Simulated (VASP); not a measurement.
Here is the system:

```yaml
crystal:
  lattice:
    - [0.00000, 2.12584, 2.12584]
    - [2.12584, 0.00000, 2.12584]
    - [2.12584, 2.12584, 0.00000]
  atoms:
    - { symbol: Ti, position: [0.00000, 0.00000, 0.00000] }
    - { symbol: C, position: [0.50000, 0.50000, 0.50000] }
```

The numbers are results of PBEsol GGA, VASP's PBE PAW potentials (set 64) (plane waves; VASP), not measurements. Settings: 520 eV cut-off, 15×15×15 Γ-centred mesh, first-order Methfessel-Paxton smearing of 0.10 eV, potentials Ti_sv C.

Problem. The job: TiC (rock salt), 2 atoms, PBEsol, static run, 520 eV, 15×15×15 Γ-centred mesh. Roughly how much core time does it take on a busy server core?

Solution. About 50 core-seconds (one run on a shared machine, a rough figure). It had 120 irreducible k-points, 12 bands, up to 533 plane waves and 14 electronic steps.

The compound is TiC in the rock salt structure. This cell is one point of a volume scan, at 0.97 of the reference volume.
